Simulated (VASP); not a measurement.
# Cd2SbPSe6 (R3) in VASP: single point with r2SCAN

Aim: the single point of Cd2SbPSe6 with r2SCAN.

All numbers are computed with VASP 6.6.1; they aren't measurements. Logs are shortened: lines on timing, memory, paths and dates and some standing lists are left out, and cuts for length are marked.

### 1 The cell of the first run

The structure is trigonal, space group R3 (No. 146). The conventional cell has a = 6.743 Å, b = 6.743 Å, c = 23.136 Å, α = 90.00°, β = 90.00°, γ = 120.00°. Cd (site symmetry 3) has 6 Se at 2.87 to 2.93 Å and 3 Cd at 3.89 Å within 3.9 Å. Within 3.9 Å of Cd (site symmetry 3) lie 6 Se at 2.88 to 2.91 Å and 3 Cd at 3.89 Å. Within 2.9 Å of P (site symmetry 3) lie 3 Se at 2.22 Å and 1 Sb at 2.56 Å. Within 3.3 Å of Sb (site symmetry 3) lie 3 Se at 2.50 Å and 1 P at 2.56 Å. Within 3.0 Å of Se (site symmetry 1) lie 1 P at 2.22 Å and 2 Cd at 2.91 to 2.93 Å. Within 3.3 Å of Se (site symmetry 1) lie 1 Sb at 2.50 Å and 2 Cd at 2.87 to 2.88 Å.

### 2 Single point, r2SCAN

The input, POSCAR:

```
Cd2SbPSe6
1.0
    3.3715908047      1.9465888587      7.7118489876
   -3.3715908047      1.9465888587      7.7118489876
    0.0000000000     -3.8931777174      7.7118489876
Cd P Sb Se
2 1 1 6
Direct
    0.1664744437      0.1664744437      0.1664744437
    0.8298432320      0.8298432320      0.8298432320
    0.4456694230      0.4456694230      0.4456694230
    0.5561754917      0.5561754917      0.5561754917
    0.1041799439      0.4167143728      0.7407518170
    0.4167143728      0.7407518170      0.1041799439
    0.7407518170      0.1041799439      0.4167143728
    0.9397313474      0.5846728395      0.2157870890
    0.5846728395      0.2157870890      0.9397313474
    0.2157870890      0.9397313474      0.5846728395
```

The input, INCAR.step1:

```
SYSTEM = Cd2SbPSe6
ALGO = Normal
EDIFF = 1E-4
ENCUT = 520
GGA = PE
ISMEAR = 0
LASPH = .TRUE.
LCHARG = .FALSE.
LREAL = .FALSE.
LWAVE = .TRUE.
NBANDS = 46
NELM = 100
PREC = Accurate
SIGMA = 0.01
```

The input, INCAR.step2:

```
SYSTEM = Cd2SbPSe6
ALGO = Normal
EDIFF = 1E-6
ENCUT = 520
ISIF = 2
ISMEAR = 0
ISTART = 1
LASPH = .TRUE.
LCHARG = .FALSE.
LMIXTAU = .TRUE.
LREAL = .FALSE.
LWAVE = .FALSE.
METAGGA = R2SCAN
NBANDS = 46
NELM = 100
PREC = Accurate
SIGMA = 0.01
```

The input, KPOINTS:

```
k-points
0
G
  4 4 4
  0 0 0
```

Potentials or basis: VASP PAW PBE potentials, release 64 (Cd, P, Sb, Se).

Command:

```
$ cat potpaw_PBE.64/Cd/POTCAR potpaw_PBE.64/P/POTCAR potpaw_PBE.64/Sb/POTCAR potpaw_PBE.64/Se/POTCAR > POTCAR
$ cp INCAR.step1 INCAR
$ mpirun -np 1 vasp_std > vasp.out
$ cp INCAR.step2 INCAR
$ mpirun -np 1 vasp_std > vasp.out
```

OUTCAR:

```text
SYSTEM = Cd2SbPSe6
   EDIFF = 1E-6
   ENCUT = 520
   ISIF = 2
   ISMEAR = 0
   ISTART = 1
   LASPH = .TRUE.
   LREAL = .FALSE.
   METAGGA = R2SCAN
   NELM = 100
   PREC = Accurate

 ion  position               nearest neighbor table
   1  0.166  0.166  0.166-   8 2.87   9 2.87  10 2.87   6 2.93   7 2.93   5 2.93
   2  0.830  0.830  0.830-   9 2.88   8 2.88  10 2.88   5 2.91   7 2.91   6 2.91
   3  0.446  0.446  0.446-   7 2.22   6 2.22   5 2.22   4 2.56
   4  0.556  0.556  0.556-  10 2.50   9 2.50   8 2.50   3 2.56
   5  0.104  0.417  0.741-   3 2.22   2 2.91   1 2.93
   6  0.417  0.741  0.104-   3 2.22   2 2.91   1 2.93
   7  0.741  0.104  0.417-   3 2.22   2 2.91   1 2.93
   8  0.940  0.585  0.216-   4 2.50   1 2.87   2 2.88
   9  0.585  0.216  0.940-   4 2.50   1 2.87   2 2.88
  10  0.216  0.940  0.585-   4 2.50   1 2.87   2 2.88

  LATTYP: Found a trigonal (rhomboedric) cell.
 ALAT       =     8.6388336913
 COS(alpha) =     0.6953582017

  Lattice vectors:

 A1 = (   3.3715908047,   1.9465888587,   7.7118489876)
 A2 = (  -3.3715908047,   1.9465888587,   7.7118489876)
 A3 = (   0.0000000000,  -3.8931777174,   7.7118489876)

Analysis of symmetry for initial positions (statically):
=====================================================================
 Subroutine PRICEL returns:
 Original cell was already a primitive cell.

 Routine SETGRP: Setting up the symmetry group for a
 trigonal (rhombohedral) supercell.

 Subroutine GETGRP returns: Found  3 space group operations
 (whereof  3 operations were pure point group operations)
 out of a pool of 12 trial point group operations.

The static configuration has the point symmetry C_3 .

Analysis of symmetry for dynamics (positions and initial velocities):
=====================================================================
 Subroutine PRICEL returns:
 Original cell was already a primitive cell.

 Routine SETGRP: Setting up the symmetry group for a
 trigonal (rhombohedral) supercell.

 Subroutine GETGRP returns: Found  3 space group operations
 (whereof  3 operations were pure point group operations)
 out of a pool of 12 trial point group operations.

The dynamic configuration has the point symmetry C_3 .

 Subroutine INISYM returns: Found  3 space group operations
 (whereof  3 operations are pure point group operations),
 and found     1 'primitive' translations

----------------------------------------------------------------------------------------

                                     Primitive cell

  volume of cell :     303.6819

  direct lattice vectors                    reciprocal lattice vectors
     3.371590805  1.946588859  7.711848988     0.148297949  0.085619861  0.043223530
    -3.371590805  1.946588859  7.711848988    -0.148297949  0.085619861  0.043223530
     0.000000000 -3.893177717  7.711848988     0.000000000 -0.171239721  0.043223530

  length of vectors
     8.638833691  8.638833691  8.638833691     0.176610633  0.176610633  0.176610633

  position of ions in fractional coordinates (direct lattice)
     0.166474444  0.166474444  0.166474444
     0.829843232  0.829843232  0.829843232
     0.445669423  0.445669423  0.445669423
     0.556175492  0.556175492  0.556175492
     0.104179944  0.416714373  0.740751817
     0.416714373  0.740751817  0.104179944
     0.740751817  0.104179944  0.416714373
     0.939731347  0.584672840  0.215787089
     0.584672840  0.215787089  0.939731347
     0.215787089  0.939731347  0.584672840

  ion indices of the primitive-cell ions
   primitive index   ion index
                 1           1
                 2           2
                 3           3
                 4           4
                 5           5
                 6           6
                 7           7
                 8           8
                 9           9
                10          10

----------------------------------------------------------------------------------------

 KPOINTS: k-points

Automatic generation of k-mesh.
 Grid dimensions read from file:
 generate k-points for:    4    4    4

 Generating k-lattice:

  Cartesian coordinates                     Fractional coordinates (reciprocal lattice)
     0.037074487  0.021404965  0.010805882     0.250000000 -0.000000000  0.000000000
    -0.037074487  0.021404965  0.010805882    -0.000000000  0.250000000  0.000000000
     0.000000000 -0.042809930  0.010805882     0.000000000  0.000000000  0.250000000

  Length of vectors
     0.044152658  0.044152658  0.044152658

  Shift w.r.t. Gamma in fractional coordinates (k-lattice)
     0.000000000  0.000000000  0.000000000

 Subroutine IBZKPT returns following result:
 ===========================================

 Found     14 irreducible k-points:

 Following reciprocal coordinates:
            Coordinates               Weight
  0.000000  0.000000  0.000000      1.000000
  0.250000  0.000000  0.000000      6.000000
  0.500000  0.000000  0.000000      3.000000
  0.250000  0.250000  0.000000      6.000000
  0.500000  0.250000  0.000000      6.000000
  0.500000  0.000000 -0.250000      6.000000
 -0.250000  0.250000  0.000000      6.000000
  0.500000  0.500000  0.000000      3.000000
  0.250000  0.250000  0.250000      2.000000
  0.500000  0.250000  0.250000      6.000000
 -0.250000  0.250000  0.250000      6.000000
  0.500000  0.500000  0.250000      6.000000
 -0.250000  0.500000  0.250000      6.000000
  0.500000  0.500000  0.500000      1.000000
   k-points           NKPTS =     14   k-points in BZ     NKDIM =     14   number of bands    NBANDS=     46
   number of dos      NEDOS =    301   number of ions     NIONS =     10
   total plane-waves  NPLWV = 262144
   dimension x,y,z NGX =    64 NGY =   64 NGZ =   64
   dimension x,y,z NGXF=   128 NGYF=  128 NGZF=  128
   ions per type =               2   1   1   6
   NGX,Y,Z   is equivalent  to a cutoff of  12.32, 12.32, 12.32 a.u.
   NGXF,Y,Z  is equivalent  to a cutoff of  24.63, 24.63, 24.63 a.u.
 SYSTEM =  Cd2SbPSe6
   PREC   = accura    normal or accurate (medium, high low for compatibility)
   ISTART =      1    job   : 0-new  1-cont  2-samecut
   ICHARG =      0    charge: 1-file 2-atom 10-const
   ISPIN  =      1    spin polarized calculation?
   LNONCOLLINEAR =      F non collinear calculations
   LSORBIT =      F    spin-orbit coupling
   LASPH  =      T    aspherical Exc in radial PAW
   ENCUT  =  520.0 eV  38.22 Ry    6.18 a.u.  16.06 16.06 16.06*2*pi/ulx,y,z
   NELM   =    100;   NELMIN=  2; NELMDL=  0     # of ELM steps
   EDIFF  = 0.1E-05   stopping-criterion for ELM
   LREAL  =      F    real-space projection
   EDIFFG = 0.1E-04   stopping-criterion for IOM
   NSW    =      0    number of steps for IOM
   IBRION =     -1    ionic relax: 0-MD 1-quasi-New 2-CG
   NFREE  =      0    steps in history (QN), initial steepest desc. (CG)
   ISIF   =      2    stress and relaxation
   ISYM   =      2    0-nonsym 1-usesym 2-fastsym
   POTIM  = 0.5000    time-step for ionic-motion
   TEBEG  =    0.0;   TEEND  =   0.0 temperature during run
   PSTRESS=    0.0 pullay stress
   NELECT =      70.0000    total number of electrons
   NUPDOWN=      -1.0000    fix difference up-down
   EMIN   =  10.00;   EMAX   =-10.00  energy-range for DOS
   EFERMI =   0.00;   METHOD = LEGACY
   ISMEAR =     0;   SIGMA  =   0.01  broadening in eV -4-tet -1-fermi 0-gaus
   EFERMI_NEDOS =   21; number of points for ismear=-14 and -15
   IALGO  =     38    algorithm
   IMIX   =      4    mixing-type and parameters
     AMIX     =   0.40;   BMIX     =  1.00
     AMIX_MAG =   1.60;   BMIX_MAG =  1.00
  volume/ion in A,a.u.               =      30.37       204.93
  Fermi-wavevector in a.u.,A,eV,Ry     =   1.003771  1.896852 13.708629  1.007556
  Thomas-Fermi vector in A             =   2.136344
   LORBIT       =      0    0 simple, 1 ext, 2 COOP (PROOUT), +10 PAW based schemes
   METAGGA = R2SCAN    functional components
   LHFCALC =     F    Hartree Fock is set to
   AEXX    =    0.0000 exact exchange contribution
   IVDW    =     0    specifies the selected vdW correction
   LEPSILON=     F    determine dielectric tensor
   LRPA    =     F    only Hartree local field effects (RPA)
 non-spin polarized calculation
 Gauss-broadening in eV      SIGMA  =   0.01
  energy-cutoff  :      520.00
  volume of cell :      303.68
 maximum number of plane-waves:      8242
   NGX = 33   NGY = 33   NGZ = 33

 number of electron      69.9999997 magnetization

 Free energy of the ion-electron system (eV)
  ---------------------------------------------------
  ext. energy  EPLUGINS =         0.00000000
  ---------------------------------------------------
  free energy    TOTEN  =      -164.15668319 eV

  energy without entropy =     -164.15668319  energy(sigma->0) =     -164.15668319

 E-fermi :   1.1740     XC(G=0):  -8.7837

 val. band max:        1.1175201701   @ k =   0.2500   0.2500   0.2500
 cond. band min:       2.3910737191   @ k =   0.0000   0.0000   0.0000
 fundamental gap:      1.2735535490
 Fermi energy:         1.1739982593

 k-point     1 :       0.0000    0.0000    0.0000
  band No.  band energies     occupation
      1     -13.8268      2.00000
      2     -12.5139      2.00000
      3     -11.5904      2.00000
      4     -11.5904      2.00000
      5     -11.2255      2.00000
      6     -11.2255      2.00000
[... 38 lines left out ...]
     45       6.9444      0.00000
     46       6.9444      0.00000

 k-point     2 :       0.2500    0.0000    0.0000
  band No.  band energies     occupation
      1     -13.7714      2.00000
      2     -12.4171      2.00000
      3     -11.7017      2.00000
      4     -11.6168      2.00000
      5     -11.3619      2.00000
      6     -11.2887      2.00000
[... 580 lines left out ...]
 k-point    14 :       0.5000    0.5000    0.5000
  band No.  band energies     occupation
      1     -13.8148      2.00000
      2     -12.5401      2.00000
      3     -11.5905      2.00000
      4     -11.5905      2.00000
      5     -11.2256      2.00000
      6     -11.2256      2.00000
[... 38 lines left out ...]
     45       7.1569      0.00000
     46       7.1569      0.00000

------------------------ aborting loop because EDIFF is reached ----------------------------------------

  FORCE on cell =-STRESS in cart. coord.  units (eV):
  Direction    XX          YY          ZZ          XY          YZ          ZX
  --------------------------------------------------------------------------------------
  -------------------------------------------------------------------------------------
  Total       -3.0396818     -3.0396818     -2.2705527      0.0000001      0.0000000      0.0000000
  in kB      -16.0368787    -16.0368787    -11.9790758      0.0000003      0.0000000      0.0000000
  external PRESSURE =     -14.6842777 kB  Pullay stress =       0.0000000 kB

 VOLUME and BASIS-vectors are now :
 -----------------------------------------------------------------------------
  energy-cutoff  :      520.00
  volume of cell :      303.68
      direct lattice vectors                 reciprocal lattice vectors
     3.371590805  1.946588859  7.711848988     0.148297949  0.085619861  0.043223530
    -3.371590805  1.946588859  7.711848988    -0.148297949  0.085619861  0.043223530
     0.000000000 -3.893177717  7.711848988     0.000000000 -0.171239721  0.043223530

 POSITION                                       TOTAL-FORCE (eV/Angst)
 -----------------------------------------------------------------------------------
      0.00000      0.00000      3.85148         0.000000     -0.000000      0.008141
      0.00000      0.00000     19.19888         0.000000     -0.000000      0.015393
      0.00000      0.00000     10.31081         0.000000     -0.000000     -0.044756
      0.00000      0.00000     12.86742         0.000000     -0.000000      0.022610
     -1.05374     -1.86991      9.72962         0.112538      0.212948      0.128234
     -1.09252      1.84752      9.72962         0.128149     -0.203935      0.128234
      2.14626      0.02239      9.72962        -0.240687     -0.009013      0.128234
      1.19711      2.12729     13.42009        -0.120088     -0.238948     -0.128696
      1.24373     -2.10037     13.42009        -0.146891      0.223474     -0.128696
     -2.44084     -0.02692     13.42009         0.266979      0.015475     -0.128696
 -----------------------------------------------------------------------------------
    total drift:                                0.000000     -0.000000     -0.000310

  FREE ENERGIE OF THE ION-ELECTRON SYSTEM (eV)
  ---------------------------------------------------
  free  energy   TOTEN  =      -164.1566831925 eV

  energy  without entropy=     -164.1566831925  energy(sigma->0) =     -164.15668319
```

Run time: 19 min. Hardware: 1 thread of Intel Xeon Platinum 8259CL at 2.50GHz (Skylake/Cascade Lake), shared host; peak memory 0.76 GiB.

Results:

| Quantity | Value |
| --- | --- |
| Free energy | -164.1567 eV |
| Pressure | -1.5 GPa |
| Largest force | 0.297 eV/Å |
| Band gap on the k mesh | 1.27 eV (least direct gap 1.29 eV) |

Forces on the atoms (eV/Å):
```
Cd   0.000  0.000  0.008
Cd   0.000  0.000  0.015
P    0.000  0.000 -0.045
Sb   0.000  0.000  0.023
Se   0.113  0.213  0.128
Se   0.128 -0.204  0.128
Se  -0.241 -0.009  0.128
Se  -0.120 -0.239 -0.129
Se  -0.147  0.223 -0.129
Se   0.267  0.015 -0.129
```

Stress tensor (GPa, compression positive):
```
-1.60  0.00  0.00
 0.00 -1.60  0.00
 0.00  0.00 -1.20
```

Caveat: the PAW data sets were made with another functional, which shifts forces and pressure a little; spin-orbit coupling is left out, which moves the levels of the heavy elements.
